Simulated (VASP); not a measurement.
Output of a VASP run:

File OSZICAR:
```
...
RMM:   4    -0.550272685035E+03   -0.43882E-06   -0.72522E-06   387   0.682E-03
  13 F= -.55027269E+03 E0= -.55027264E+03  d E =-.990827E-02  mag=     1.0000
       N       E                     dE             d eps       ncg     rms          rms(c)
DAV:   1    -0.550275378111E+03   -0.26935E-02   -0.78349E-01   686   0.247E+00    0.207E-01
RMM:   2    -0.550276077518E+03   -0.69941E-03   -0.13824E-02   644   0.330E-01    0.114E-01
RMM:   3    -0.550276069730E+03    0.77881E-05   -0.28908E-03   651   0.131E-01    0.444E-02
RMM:   4    -0.550276110005E+03   -0.40275E-04   -0.48714E-04   671   0.516E-02    0.276E-02
RMM:   5    -0.550276111579E+03   -0.15743E-05   -0.88915E-05   645   0.225E-02
  14 F= -.55027611E+03 E0= -.55027609E+03  d E =-.342654E-02  mag=     1.0000
       N       E                     dE             d eps       ncg     rms          rms(c)
DAV:   1    -0.550276155122E+03   -0.45117E-04   -0.94015E-03   760   0.272E-01    0.223E-02
RMM:   2    -0.550276163450E+03   -0.83282E-05   -0.15541E-04   644   0.353E-02    0.125E-02
RMM:   3    -0.550276162268E+03    0.11819E-05   -0.27856E-05   417   0.134E-02    0.499E-03
RMM:   4    -0.550276162508E+03   -0.23984E-06   -0.40264E-06   382   0.491E-03
  15 F= -.55027616E+03 E0= -.55027614E+03  d E =-.347747E-02  mag=     1.0000
       N       E                     dE             d eps       ncg     rms          rms(c)
DAV:   1    -0.550277017944E+03   -0.85568E-03   -0.21496E-01   680   0.132E+00    0.989E-02
RMM:   2    -0.550277234044E+03   -0.21610E-03   -0.36605E-03   644   0.172E-01    0.555E-02
RMM:   3    -0.550277240627E+03   -0.65826E-05   -0.66384E-04   651   0.644E-02    0.225E-02
RMM:   4    -0.550277248540E+03   -0.79131E-05   -0.11286E-04   667   0.247E-02    0.121E-02
RMM:   5    -0.550277249181E+03   -0.64112E-06   -0.18752E-05   405   0.107E-02
  16 F= -.55027725E+03 E0= -.55027722E+03  d E =-.108667E-02  mag=     1.0000
       N       E                     dE             d eps       ncg     rms          rms(c)
DAV:   1    -0.550277260018E+03   -0.11478E-04   -0.23571E-03   760   0.138E-01    0.103E-02
RMM:   2    -0.550277262236E+03   -0.22178E-05   -0.38092E-05   479   0.176E-02    0.589E-03
RMM:   3    -0.550277262050E+03    0.18613E-06   -0.54288E-06   367   0.628E-03    0.250E-03
RMM:   4    -0.550277262111E+03   -0.61142E-07   -0.10281E-06   316   0.239E-03
  17 F= -.55027726E+03 E0= -.55027723E+03  d E =-.109960E-02  mag=     1.0000
       N       E                     dE             d eps       ncg     rms          rms(c)
DAV:   1    -0.550277390069E+03   -0.12802E-03   -0.39093E-02   680   0.564E-01    0.384E-02
RMM:   2    -0.550277434357E+03   -0.44287E-04   -0.63817E-04   644   0.718E-02    0.224E-02
RMM:   3    -0.550277436659E+03   -0.23021E-05   -0.10335E-04   646   0.257E-02    0.964E-03
RMM:   4    -0.550277437571E+03   -0.91206E-06   -0.17355E-05   397   0.994E-03
  18 F= -.55027744E+03 E0= -.55027741E+03  d E =-.175460E-03  mag=     1.0000
       N       E                     dE             d eps       ncg     rms          rms(c)
DAV:   1    -0.550277450435E+03   -0.13777E-04   -0.19579E-03   712   0.127E-01    0.830E-03
RMM:   2    -0.550277452256E+03   -0.18207E-05   -0.30390E-05   436   0.156E-02    0.482E-03
RMM:   3    -0.550277452165E+03    0.91335E-07   -0.39436E-06   361   0.541E-03    0.218E-03
RMM:   4    -0.550277452130E+03    0.34768E-07   -0.56823E-07   224   0.207E-03
  19 F= -.55027745E+03 E0= -.55027742E+03  d E =-.190019E-03  mag=     1.0000
```

### OUTCAR
```
------------------------ aborting loop because EDIFF is reached ----------------------------------------
  FORCE on cell =-STRESS in cart. coord.  units (eV):
  Direction    XX          YY          ZZ          XY          YZ          ZX
  --------------------------------------------------------------------------------------
  Total       47.1791071     40.9745409     47.0093463      0.0076252     -0.0078762      0.0227837
  in kB      207.0952078    179.8599333    206.3500336      0.0334713     -0.0345730      0.1000103
  external PRESSURE =     197.7683916 kB  Pullay stress =       0.0000000 kB
  volume of cell :      365.00
      direct lattice vectors                 reciprocal lattice vectors
     7.146555159  0.000000000  0.000000000     0.139927556  0.000000000  0.000000000
     0.000000000  7.146555159  0.000000000     0.000000000  0.139927556  0.000000000
     0.000000000  0.000000000  7.146555159     0.000000000  0.000000000  0.139927556
 POSITION                                       TOTAL-FORCE (eV/Angst)
 -----------------------------------------------------------------------------------
      3.57385      7.14366      7.14464         0.002804     -0.001813     -0.003578
      4.45910      0.86679      0.87358         0.001400     -0.004031     -0.003670
      5.36920      1.78263      7.13272        -0.000711     -0.000062     -0.007363
      6.27683      2.67719      0.86783        -0.001365     -0.000083      0.004851
      5.35972      7.14005      1.78546        -0.000020     -0.001705     -0.007262
      6.27147      0.86672      2.68587         0.000682     -0.001147     -0.002129
      0.00074      7.14332      7.14414        -0.003694      0.002345      0.004214
      0.89039      0.89979      0.88789         0.000441      0.000202     -0.003586
      1.77839      1.78303      0.00971         0.004001     -0.007365      0.002954
      2.67592      2.67907      0.88616        -0.001067     -0.000031     -0.005245
      3.57387      3.57010      7.14447        -0.000991      0.005065     -0.000259
      4.47152      4.46186      0.88600         0.001681     -0.001739     -0.004261
      5.36915      5.35795      0.00959        -0.002181      0.002753      0.005772
      6.25723      6.24077      0.88778        -0.001184      0.003475     -0.001618
      1.78754      0.00077      1.78516         0.006978     -0.003670     -0.000659
      2.68176      0.88132      2.67936         0.003368      0.003743     -0.003052
      3.60046      1.73894      1.74628         0.004219     -0.004475      0.002053
      4.60535      2.53238      2.53968        -0.013049      0.006942      0.009030
      5.39981      3.55294      1.74497        -0.000002     -0.003651      0.003168
      6.25913      4.46224      2.67308         0.000410     -0.009183      0.002220
      3.57383      7.14322      3.57140        -0.001673      0.004491     -0.005472
      4.46572      0.88129      4.46326         0.001664      0.002537     -0.000152
      5.39858      1.73887      3.54485         0.003207     -0.003714     -0.010948
      6.25897      2.67876      4.46893         0.001506      0.007690      0.001533
      5.36000      0.00054      5.35728        -0.005014      0.000337     -0.006161
      6.25724      0.89945      6.25430         0.000716      0.006500      0.005193
      0.00063      3.57060      7.14396        -0.003249     -0.007877      0.003679
      0.87079      4.46382      0.86773         0.000852      0.002821      0.005229
      1.77862      5.35799      7.13239         0.000814      0.002085     -0.000978
      2.68841      6.27410      0.87322        -0.001943      0.002023      0.003103
      0.01230      1.78267      1.77554         0.002200      0.001691      0.004032
      0.88866      2.67881      2.67296        -0.004542      0.006869      0.004580
      1.74756      3.58820      1.74486         0.008434     -0.003170      0.004830
      2.54185      4.60873      2.53950         0.002979      0.002638      0.000074
      3.54673      5.40186      1.74616         0.004436      0.004593     -0.003217
      4.46581      6.25895      2.67943         0.000081      0.003095     -0.004698
      0.00041      7.14378      3.57119         0.002528     -0.001053     -0.006318
      0.87608      0.86655      4.45638        -0.000700      0.004318      0.005403
      1.74896      1.73876      3.59752        -0.002664     -0.002914      0.005520
      2.54249      2.53213      4.60240         0.000917     -0.002438      0.003357
      4.60522      4.60858      4.60244         0.006344      0.003565      0.004092
      5.39904      5.40200      3.59772        -0.005003     -0.000434      0.001889
      6.27184      6.27414      4.45653        -0.002791      0.002797      0.001490
      1.78803      7.14004      5.35705        -0.002006     -0.000261      0.000720
      2.68866      0.86669      6.26918        -0.006605      0.001288     -0.003151
      3.54720      1.73872      5.39619        -0.004136     -0.002208     -0.002437
      4.47161      2.67886      6.25630         0.002566      0.001484      0.004459
      5.39968      3.58816      5.39707         0.001336     -0.005041     -0.004123
      6.27682      4.46379      6.27393        -0.003226      0.002113      0.000123
      7.13514      5.35839      1.77550         0.001043     -0.005281      0.004424
      0.87570      6.27447      2.68567         0.000534     -0.003936     -0.002574
      0.00065      3.57043      3.57080        -0.001999     -0.004180      0.003144
      0.88867      4.46213      4.46878        -0.003354     -0.005488      0.001549
      1.74841      5.40222      3.54445         0.007026     -0.002137     -0.004499
      2.68176      6.25898      4.46324         0.001655      0.002713      0.001052
      7.13536      1.78245      5.36648        -0.004055      0.006247     -0.004295
...
```
(Selected blocks of OUTCAR.)

**POSCAR**
```
C63Ge
1
    7.1465551590     0.0000000000     0.0000000000
    0.0000000000     7.1465551590    -0.0000000000
   -0.0000000000    -0.0000000000     7.1465551590
C Ge
63 1
Direct
  0.5000000000   0.0000000000   0.0000000000
  0.6250000000   0.1250000000   0.1250000000
  0.7500000000   0.2500000000   0.0000000000
  0.8750000000   0.3750000000   0.1250000000
  0.7500000000   0.0000000000   0.2500000000
  0.8750000000   0.1250000000   0.3750000000
  0.0000000000   0.0000000000   0.0000000000
  0.1250000000   0.1250000000   0.1250000000
  0.2500000000   0.2500000000   0.0000000000
  0.3788290000   0.3756840000   0.1202100000
  0.5000000000   0.5000000000   0.0000000000
  0.6280360000   0.6182140000   0.1251850000
  0.7500000000   0.7500000000   0.0000000000
  0.8750000000   0.8750000000   0.1250000000
  0.2500000000   0.0000000000   0.2500000000
  0.3797720000   0.1264790000   0.3743740000
  0.5028370000   0.2568930000   0.2519160000
  0.6182480000   0.3699480000   0.3770370000
  0.7430570000   0.4940040000   0.2509570000
  0.8773740000   0.6298700000   0.3715650000
  0.5000000000   0.0000000000   0.5000000000
  0.6319340000   0.1193940000   0.6291590000
  0.7440400000   0.2469460000   0.4941930000
  0.8807370000   0.3781180000   0.6289900000
  0.7500000000   0.0000000000   0.7500000000
  0.8750000000   0.1250000000   0.8750000000
  0.0000000000   0.5000000000   0.0000000000
  0.1250000000   0.6250000000   0.1250000000
  0.2500000000   0.7500000000   0.0000000000
  0.3750000000   0.8750000000   0.1250000000
  0.0000000000   0.2500000000   0.2500000000
  0.1259430000   0.3751500000   0.3750940000
  0.2494310000   0.5006130000   0.2510730000
  0.3684860000   0.6207720000   0.3716760000
  0.5020850000   0.7566970000   0.2530340000
  0.6276670000   0.8746850000   0.3769410000
  0.0000000000   0.0000000000   0.5000000000
  0.1250000000   0.1250000000   0.6250000000
  0.2433080000   0.2445530000   0.4964300000
  0.3799700000   0.3681400000   0.6197380000
  0.6290040000   0.6208220000   0.6241900000
  0.7545450000   0.7493520000   0.5014760000
  0.8750000000   0.8750000000   0.6250000000
  0.2500000000   0.0000000000   0.7500000000
  0.3750000000   0.1250000000   0.8750000000
  0.5056380000   0.2502740000   0.7561250000
  0.6248010000   0.3705530000   0.8704330000
  0.7472780000   0.4963340000   0.7486160000
  0.8750000000   0.6250000000   0.8750000000
  0.0000000000   0.7500000000   0.2500000000
  0.1250000000   0.8750000000   0.3750000000
  0.0000000000   0.5000000000   0.5000000000
  0.1182320000   0.6308750000   0.6214280000
  0.2460520000   0.7482460000   0.4990760000
  0.3706230000   0.8726480000   0.6286810000
  0.0000000000   0.2500000000   0.7500000000
  0.1250000000   0.3750000000   0.8750000000
  0.2436700000   0.4971000000   0.7436520000
  0.3808010000   0.6254930000   0.8752960000
  0.5052710000   0.7557120000   0.7493310000
  0.6250000000   0.8750000000   0.8750000000
  0.0000000000   0.7500000000   0.7500000000
  0.1250000000   0.8750000000   0.8750000000
  0.4970680000   0.5005590000   0.4945920000
```

Question: Write an INCAR and KPOINTS that could have produced this output.

Answer: This is not unique; one that fits is the input of the run itself, PBE GGA, plane waves, VASP's PBE PAW potentials (set 64).

**INCAR**
```
SYSTEM = C63Ge
PREC = Normal
ENCUT = 400
EDIFF = 1E-5
NELM = 100
ALGO = Fast
LREAL = Auto
LASPH = .TRUE.
ISMEAR = 0
SIGMA = 0.05
GGA = PE
LMAXMIX = 4
LWAVE = .TRUE.
LCHARG = .FALSE.
NELMIN = 4
ISYM = 0
NELECT = 257.0
ISPIN = 2
NUPDOWN = 1
MAGMOM = 64*0.0156
LORBIT = 10
IBRION = 2
ISIF = 2
NSW = 60
EDIFFG = -0.03
```

KPOINTS:
```
Automatic mesh
0
Gamma
1 1 1
0 0 0
```

POTCAR, in this order: C Ge (PBE.64 set). Program: vasp_gam.

At this cut-off the stress carries a Pulay error, which pulls relaxed volumes low. The cell is charged, with a uniform compensating background. The supercell is sampled at Γ alone, which is coarse: total energies, pressure and levels can be off, energies of defects by several tenths of an eV.

The cell is a supercell with a defect, built from C (diamond): Ge_C, charge -1.
